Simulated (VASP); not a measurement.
# MnSe with r2SCAN: from relaxation to properties, part 4 of 7

Aim: relax MnSe, then compute properties on the relaxed cell. The start is a cell from a database of measured crystal structures.

VASP 6.6.1, plane waves and PAW; the level of theory is named at each step.

Still holding for the runs below: The magnetic order is the lowest of the few collinear ones that converged above; longer or canted patterns were not tried. The cell is doubled for it, so bands and modes from the zone boundary of the chemical cell fold onto Γ and the labels are those of the larger cell.

So far, gap on the k-mesh (eV): step 3 (magnetic order: antiferromagnetic, q = (0, 0, 1/2)) 1.60; step 4 (magnetic order: antiferromagnetic, q = (1/2, 1/2, 0)) 0.582; step 6 (full relaxation (r2SCAN)) 1.55.

The database entry behind the starting cell differs from later determinations by our own check (about 0.4 % short), so it need not match the best structure at ambient conditions.

## 9. Bands along the symmetry lines (r2SCAN)

Level of this step: r2SCAN, spin-polarised from an antiferromagnetic start; plane waves and PAW (Mn_pv, Se) (VASP).

The mesh alone shows little of the dispersion and can miss band extrema, so KPOINTS_OPT adds a path through the symmetry points after the self-consistent cycle.

INCAR

```
SYSTEM = MnSe
PREC = Accurate
ENCUT = 400
EDIFF = 1E-06
NELM = 100
ISMEAR = 0
SIGMA = 0.05
LREAL = .FALSE.
ALGO = Normal
METAGGA = R2SCAN
LASPH = .TRUE.
NBANDS = 35
ISPIN = 2
MAGMOM = 4.355 -4.355 0 0
LMAXMIX = 4
LORBIT = 11
LWAVE = .FALSE.
LCHARG = .FALSE.
KPAR = 4
```

POSCAR

```
MnSe
1.0
    0.0000000000      2.7060442663      2.7060442663
    2.7060442663      0.0000000000      2.7060442663
    5.4094215321      5.4094215321      0.0026670005
Mn Se
2 2
Direct
    0.0000000000      0.0000000000      0.0000000000
    0.0000000000      0.0000000000      0.5000000000
    0.5000000000      0.5000000000      0.2500000000
    0.5000000000      0.5000000000      0.7500000000
```

KPOINTS

```
Automatic mesh
0
Gamma
7 7 7
0 0 0
```

KPOINTS_OPT

```
Line mode
16
Line-mode
Reciprocal
  0.00000000   0.00000000   0.00000000 GAMMA
  0.00000000   0.50000000   0.50000000 L

  0.00000000   0.50000000   0.50000000 L
 -0.37506167   0.31246917   0.12493833 B1

 -0.31246917   0.31246917   0.50000000 B
  0.00000000   0.00000000   0.50000000 Z

  0.00000000   0.00000000   0.50000000 Z
  0.00000000   0.00000000   0.00000000 GAMMA

  0.00000000   0.00000000   0.00000000 GAMMA
 -0.34376542   0.34376542   0.00000000 X

 -0.34376542   0.31246917   0.31246917 Q
 -0.50000000   0.00000000   0.00000000 F

 -0.50000000   0.00000000   0.00000000 F
 -0.46870375   0.00000000   0.18753083 P1

 -0.46870375   0.00000000   0.18753083 P1
  0.00000000   0.00000000   0.50000000 Z

  0.00000000   0.50000000   0.50000000 L
  0.00000000   0.46870375   0.81246917 P
```

The projector-augmented-wave data sets are Mn_pv and Se (PBE family, release 64).

Command:

```bash
$ mpirun -np 4 vasp_std
```

The program printed:

```text
[... set-up lines as in an earlier step ...]
 entering main loop
       N       E                     dE             d eps       ncg     rms          rms(c)
DAV:   1     0.300014388692E+03    0.30001E+03   -0.17984E+04  6656   0.970E+02
DAV:   2    -0.464762735974E+02   -0.34649E+03   -0.32754E+03  6389   0.308E+02
DAV:   3    -0.693672006577E+02   -0.22891E+02   -0.22510E+02  7402   0.894E+01
DAV:   4    -0.697358145874E+02   -0.36861E+00   -0.36795E+00  6784   0.113E+01
DAV:   5    -0.697408049574E+02   -0.49904E-02   -0.49901E-02  7080   0.141E+00    0.130E+01
DAV:   6    -0.616288126357E+02    0.81120E+01   -0.14285E+01  6533   0.380E+01    0.164E+01
DAV:   7    -0.619174444981E+02   -0.28863E+00   -0.15156E+00  6531   0.859E+00    0.925E+00
DAV:   8    -0.618834307895E+02    0.34014E-01   -0.19553E-01  6965   0.458E+00    0.541E+00
DAV:   9    -0.618877476981E+02   -0.43169E-02   -0.11406E-01  6941   0.265E+00    0.734E-01
DAV:  10    -0.618879624148E+02   -0.21472E-03   -0.19764E-02  6934   0.124E+00    0.228E-01
DAV:  11    -0.618883503283E+02   -0.38791E-03   -0.12410E-03  6776   0.230E-01    0.114E-01
DAV:  12    -0.618888874629E+02   -0.53713E-03   -0.28407E-04  6587   0.117E-01    0.498E-02
DAV:  13    -0.618888584838E+02    0.28979E-04   -0.58024E-05  6880   0.406E-02    0.336E-02
DAV:  14    -0.618889066794E+02   -0.48196E-04   -0.56077E-06  6568   0.188E-02    0.206E-02
DAV:  15    -0.618889230777E+02   -0.16398E-04   -0.55298E-06  6750   0.152E-02    0.607E-03
DAV:  16    -0.618889076537E+02    0.15424E-04   -0.56478E-07  4310   0.522E-03    0.149E-03
DAV:  17    -0.618889080963E+02   -0.44256E-06   -0.47956E-08  3410   0.145E-03
   1 F= -.61888908E+02 E0= -.61888908E+02  d E =-.614082E-33  mag=     0.0000
 Start KPOINTS_OPT (optional k-point list driver)
k-point batch [1-44\144]
       N       E                     dE             ncg
DAV:   1    -0.685291567128E+04   -0.44545E+05     6704
DAV:   2    -0.219578405538E+05   -0.15105E+05     6503
DAV:   3    -0.229196243462E+05   -0.96178E+03     7323
DAV:   4    -0.229345520429E+05   -0.14928E+02     6736
DAV:   5    -0.229347947389E+05   -0.24270E+00     7191
DAV:   6    -0.229348035401E+05   -0.88011E-02     7434
DAV:   7    -0.229348039221E+05   -0.38208E-03     7446
DAV:   8    -0.229348039364E+05   -0.14253E-04     5188
DAV:   9    -0.229348039370E+05   -0.62697E-06     3974
[...]
k-point batch [133-144\144]
       N       E                     dE             ncg
DAV:   1     0.259143724449E+05   -0.14892E+05     1856
DAV:   2     0.218089676193E+05   -0.41054E+04     1785
DAV:   3     0.215525030086E+05   -0.25646E+03     2026
DAV:   4     0.215486476632E+05   -0.38553E+01     1896
DAV:   5     0.215485837485E+05   -0.63915E-01     2007
DAV:   6     0.215485815276E+05   -0.22209E-02     2074
DAV:   7     0.215485814355E+05   -0.92073E-04     2039
DAV:   8     0.215485814315E+05   -0.39775E-05     1525
DAV:   9     0.215485814314E+05   -0.17515E-06     1113
```

Wall time 3.7 min (4 MPI ranks of Intel Xeon 6975P-C (Granite Rapids), shared host); peak memory 1.5 GiB.

From OUTCAR (step 9):

```text
   k-points           NKPTS =     44   k-points in BZ     NKDIM =     44   number of bands    NBANDS=     35

   NELECT =      38.0000    total number of electrons

 E-fermi :   5.5990

 k-point     2 :       0.1429    0.0000    0.0000
  band No.  band energies     occupation
    ...
     15       2.9688      1.00000
     16       3.2735      1.00000
     17       3.4848      1.00000
     18       4.6924      1.00000
     19       4.7236      1.00000
     20       7.2037      0.00000
     21       7.4373      0.00000
     22       7.5200      0.00000
     23       8.1059      0.00000
     24       8.1124      0.00000
    ...

  Total       -0.0085197     -0.0085197     -0.0085197     -0.0272558      0.0272558      0.0272558
  in kB       -0.1723413     -0.1723413     -0.1723413     -0.5513489      0.5513489      0.5513489
  external PRESSURE =      -0.1723413 kB  Pullay stress =       0.0000000 kB

 POSITION                                       TOTAL-FORCE (eV/Angst)
 -----------------------------------------------------------------------------------
      0.00000      0.00000      0.00000         0.000000      0.000000      0.000000
      2.70471      2.70471      0.00133        -0.000000     -0.000000     -0.000000
      2.70538      2.70538      2.70671        -0.000000     -0.000000     -0.000000
      5.41009      5.41009      2.70804         0.000000     -0.000000     -0.000000
 -----------------------------------------------------------------------------------
    total drift:                                0.000000      0.000000      0.000000

  FREE ENERGIE OF THE ION-ELECTRON SYSTEM (eV)
  ---------------------------------------------------
  free  energy   TOTEN  =       -61.8889080963 eV

  energy  without entropy=      -61.8889080963  energy(sigma->0) =      -61.88890810

[... 12 parts as in an earlier step ...]

[... 6 further parts left out ...]
```

Within 0.02 Å the cell has space group Fm-3m; at a tight tolerance the distortion that goes with the magnetic order makes it R-3m. Spin-orbit coupling is off here; it would split degenerate levels.

Numbers from this step:

```
SCF cycles                        : 17
bands                             : 35
Fermi energy                      : 5.599 eV
pressure                          : -0.01723 GPa
least gap on mesh and path        : 1.476 eV
least direct gap on mesh and path : 1.996 eV
valence top at k                  : 0, 0, 0.5
conduction bottom at k            : -0.5, 0, 0
least direct gap at k             : 0, 0, 0.5
```

Both spin channels agree. Electronic bands along the path, in eV, zero at the valence-band top; v1 is the highest filled band, c1 the lowest empty one:

```tsv
point	v4	v3	v2	v1	c1	c2	c3	c4
Γ	-1.14	-0.94	-0.94	-0.93	2.09	2.09	2.15	2.86
0.47 of the way	-2.31	-1.79	-0.88	-0.76	1.88	2.22	2.52	2.77
L	-2.71	-2.70	-1.24	-0.84	1.61	2.55	2.73	2.92
0.47 of the way	-2.81	-2.47	-1.49	-1.17	2.09	2.12	2.64	2.69
B1	-2.69	-2.65	-1.37	-1.05	2.03	2.30	2.65	2.67
jump to B	-2.69	-2.65	-1.37	-1.05	2.03	2.30	2.65	2.67
0.47 of the way	-2.50	-2.03	-1.48	-0.84	1.99	2.13	2.73	2.81
Z	-2.01	-2.01	0.00	0.00	2.00	2.02	2.02	3.03
0.47 of the way	-1.76	-1.76	-0.29	-0.29	2.06	2.06	2.08	3.18
Γ	-1.14	-0.94	-0.94	-0.93	2.09	2.09	2.15	2.86
0.53 of the way	-2.70	-1.86	-1.74	-0.52	1.89	2.27	2.40	2.71
X	-2.75	-2.58	-1.41	-1.07	2.00	2.35	2.60	2.68
jump to Q	-2.75	-2.58	-1.41	-1.07	2.00	2.35	2.60	2.68
0.47 of the way	-2.77	-2.64	-1.13	-0.86	1.67	2.53	2.59	2.83
F	-2.72	-2.71	-0.97	-0.66	1.48	1.89	2.68	2.77
0.47 of the way	-2.71	-2.66	-0.98	-0.71	1.50	1.94	2.68	2.77
P1	-2.67	-2.59	-0.98	-0.87	1.54	2.17	2.67	2.74
0.53 of the way	-2.08	-1.97	-1.30	-0.77	1.85	2.25	2.46	2.69
Z	-2.01	-2.01	0.00	0.00	2.00	2.02	2.02	3.03
jump to L	-2.71	-2.70	-1.24	-0.84	1.61	2.55	2.73	2.92
0.53 of the way	-2.68	-2.67	-1.12	-0.90	1.60	2.63	2.71	2.93
P	-2.67	-2.59	-0.98	-0.87	1.54	2.17	2.67	2.74
```

Of the projections kept (Mn, Se), the largest for each band there; the rest of the weight can lie on other orbitals:

```tsv
point	v4	v3	v2	v1	c1	c2	c3	c4
Γ	Mn 0.63	Se 0.95	Se 0.95	Se 0.95	Mn 0.98	Mn 0.98	Mn 0.97	Mn 0.50
L	Mn 0.94	Se 0.77	Mn 0.72	Mn 0.52	Mn 0.93	Mn 0.97	Mn 0.99	Mn 0.95
B1	Mn 0.87	Mn 0.86	Mn 0.68	Mn 0.62	Mn 0.95	Mn 0.97	Mn 0.97	Mn 0.93
B	Mn 0.87	Mn 0.86	Mn 0.68	Mn 0.62	Mn 0.95	Mn 0.97	Mn 0.97	Mn 0.93
Z	Se 0.72	Se 0.72	Se 0.64	Se 0.64	Mn 0.91	Mn 0.98	Mn 0.98	Mn 0.82
Γ	Mn 0.63	Se 0.95	Se 0.95	Se 0.95	Mn 0.98	Mn 0.98	Mn 0.97	Mn 0.50
```

The path lowers the gap by 0.08 eV against the mesh alone, so a band edge lies off the mesh.

## 10. Total and projected DOS (r2SCAN)

Here the states are counted by energy and projected on the atoms. The mesh is finer than in the run before.

INCAR: that of step 9 with these lines changed.

```diff
@@ -5,3 +5,3 @@
 NELM = 100
-ISMEAR = 0
+ISMEAR = -5
 SIGMA = 0.05
@@ -19 +19,2 @@
 KPAR = 4
+NEDOS = 2001
```

POSCAR is that of step 9.

KPOINTS

```
Automatic mesh
0
Gamma
11 11 11
0 0 0
```

Command:

```bash
$ mpirun -np 4 vasp_std
```

The program printed:

```text
[... set-up lines as in an earlier step ...]
 entering main loop
       N       E                     dE             d eps       ncg     rms          rms(c)
DAV:   1     0.300831441434E+03    0.30083E+03   -0.17830E+04 22080   0.969E+02
DAV:   2    -0.466957748586E+02   -0.34753E+03   -0.32941E+03 21346   0.310E+02
DAV:   3    -0.693785700445E+02   -0.22683E+02   -0.22318E+02 24399   0.892E+01
DAV:   4    -0.697375749222E+02   -0.35900E+00   -0.35835E+00 22604   0.113E+01
DAV:   5    -0.697425244220E+02   -0.49495E-02   -0.49492E-02 23247   0.141E+00    0.130E+01
DAV:   6    -0.616313027486E+02    0.81112E+01   -0.14251E+01 21584   0.381E+01    0.164E+01
DAV:   7    -0.619190140134E+02   -0.28771E+00   -0.15149E+00 21719   0.861E+00    0.924E+00
DAV:   8    -0.618850539360E+02    0.33960E-01   -0.19514E-01 23161   0.458E+00    0.541E+00
DAV:   9    -0.618893854010E+02   -0.43315E-02   -0.11422E-01 23173   0.266E+00    0.737E-01
DAV:  10    -0.618895850891E+02   -0.19969E-03   -0.19679E-02 23189   0.125E+00    0.227E-01
DAV:  11    -0.618899720707E+02   -0.38698E-03   -0.12424E-03 22421   0.230E-01    0.114E-01
DAV:  12    -0.618905095363E+02   -0.53747E-03   -0.28481E-04 21950   0.117E-01    0.498E-02
DAV:  13    -0.618904813620E+02    0.28174E-04   -0.58147E-05 22718   0.406E-02    0.336E-02
DAV:  14    -0.618905303191E+02   -0.48957E-04   -0.56686E-06 21770   0.189E-02    0.206E-02
DAV:  15    -0.618905464203E+02   -0.16101E-04   -0.55395E-06 22459   0.153E-02    0.616E-03
DAV:  16    -0.618905310484E+02    0.15372E-04   -0.56396E-07 14352   0.522E-03    0.150E-03
DAV:  17    -0.618905314625E+02   -0.41414E-06   -0.48249E-08 11366   0.145E-03
   1 F= -.61890531E+02 E0= -.61890531E+02  d E =0.000000E+00  mag=     0.0000
```

The job ended after 5 min (4 MPI ranks; peak memory 2.1 GiB; 20 min of CPU time).

From OUTCAR (step 10):

```text
   k-points           NKPTS =    146   k-points in BZ     NKDIM =    146   number of bands    NBANDS=     35

   NELECT =      38.0000    total number of electrons

 E-fermi :   5.2098

 spin component 1
 k-point     1 :       0.0000    0.0000    0.0000
  band No.  band energies     occupation
    ...
     15       4.0705      1.00000
     16       4.0705      1.00000
     17       4.2704      1.00000
     18       4.2704      1.00000
     19       4.2835      1.00000
     20       7.3090      0.00000
     21       7.3097      0.00000
     22       7.3660      0.00000
     23       8.0755      0.00000
     24       8.6081      0.00000
    ...

 k-point     2 :       0.0909    0.0000    0.0000
  band No.  band energies     occupation
    ...
     15       3.4936      1.00000
     16       3.7120      1.00000
     17       3.7147      1.00000
     18       4.5639      1.00000
     19       4.6077      1.00000
     20       7.2726      0.00000
     21       7.3914      0.00000
     22       7.3995      0.00000
     23       8.2304      0.00000
     24       8.3428      0.00000
    ...

  Total       -0.0145739     -0.0145739     -0.0145739     -0.0240619      0.0240619      0.0240619
  in kB       -0.2948109     -0.2948109     -0.2948109     -0.4867405      0.4867405      0.4867405
  external PRESSURE =      -0.2948109 kB  Pullay stress =       0.0000000 kB

 POSITION                                       TOTAL-FORCE (eV/Angst)
 -----------------------------------------------------------------------------------
      0.00000      0.00000      0.00000        -0.000000     -0.000000     -0.000000
      2.70471      2.70471      0.00133         0.000000      0.000000     -0.000000
      2.70538      2.70538      2.70671         0.000000      0.000000     -0.000000
      5.41009      5.41009      2.70804        -0.000000     -0.000000      0.000000
 -----------------------------------------------------------------------------------
    total drift:                                0.000000      0.000000      0.000000

  FREE ENERGIE OF THE ION-ELECTRON SYSTEM (eV)
  ---------------------------------------------------
  free  energy   TOTEN  =       -61.8905314625 eV

  energy  without entropy=      -61.8905314625  energy(sigma->0) =      -61.89053146

[... 7 parts as in an earlier step ...]

[... 10 further parts left out ...]
```

Numbers from this step:

```
irreducible k-points           : 146
free energy (TOTEN)            : -61.8905 eV
Fermi energy                   : 5.210 eV
pressure                       : -0.02948 GPa
valence top at k               : 0, 0, 0.4545
conduction bottom at k         : 0.4545, 0.4545, 0
least direct gap at k          : 0, 0, 0.4545
gap on the k-mesh              : 1.512 eV
least direct gap on the k-mesh : 2.012 eV
```

The density of states has structure finer than the step of the table below, so its rows give means over 1 eV, whole bins alone (the curve runs from -12.0 to 5.91 eV). Peaks (eV: height): total -4.0: 11.3, -2.9: 11.2, 2.2: 9.03, 2.6: 11.8; Mn d -4.0: 6.23, -2.9: 8.18, 2.2: 6.43, 2.7: 9.52; Se p -5.2: 2.17, -4.0: 2.12, -2.8: 1.34, -1.0: 1.64; Mn s -5.2: 0.292, 1.9: 0.380, 2.3: 0.464, 2.8: 0.331; Mn p -5.2: 0.213, -2.8: 0.119, 3.1: 0.128, 5.2: 0.255.

States under -12.0 eV and over 5.9 eV are left out; both spin channels agree and are summed. Density of states against energy, zero at the valence-band top; means over each step; values in states/eV/cell:

```tsv
energy (eV)	total	Mn d	Se p	Mn s	Mn p	Se s
-7	0	0	0	0	0	0
-6	0.844	0.0835	0.242	0.0802	0.00649	0.00552
-5	3.08	0.498	0.894	0.149	0.0685	0.0308
-4	5.57	2.75	1.12	0.0403	0.0690	0.0187
-3	6.18	4.02	0.842	0.0628	0.0673	0.0186
-2	2.47	0.949	0.734	0.0332	0.0516	0.0155
-1	3.65	1.49	1.09	0.0277	0.0563	0.0410
0	0.216	0.0642	0.0872	5.8e-4	0.00330	0.00131
1	0.00522	0.00335	5.8e-5	1.7e-4	4.5e-6	9.0e-6
2	4.37	3.02	0.0816	0.189	0.0199	0.0362
3	5.70	4.34	0.278	0.109	0.0738	0.0519
4	1.08	0.320	0.0933	0.155	0.0564	0.0490
5	2.19	0.264	0.192	0.238	0.202	0.127
```

The gap on this mesh is 1.51 eV. In the top eV of the valence band the largest shares in the PAW spheres are Mn d 39 % and Se p 33 %; in the lowest eV of the conduction band, Mn d 69 %. The rest lies in smaller channels or between the spheres.

[end of part 4 of 7]

[Lines on the potential files, build, host, timing and source positions are cut from VASP's logs without a mark.]

[Logs are printed without paths, hosts, clocks, repeated set-up lines and the standing remarks that a program may print on its own settings, such as how far it seeks lower states.]

[Hosts, paths, dates, database ids (printed as entryN), source tags and the programs' standing remarks are cut or masked in the printed files.]

[A measured line is paired with the nearest computed mode of its activity, which favours agreement.]

[In band tables of VASP the shares of atoms and orbitals are scaled to a sum of 1 inside the atoms' spheres.]
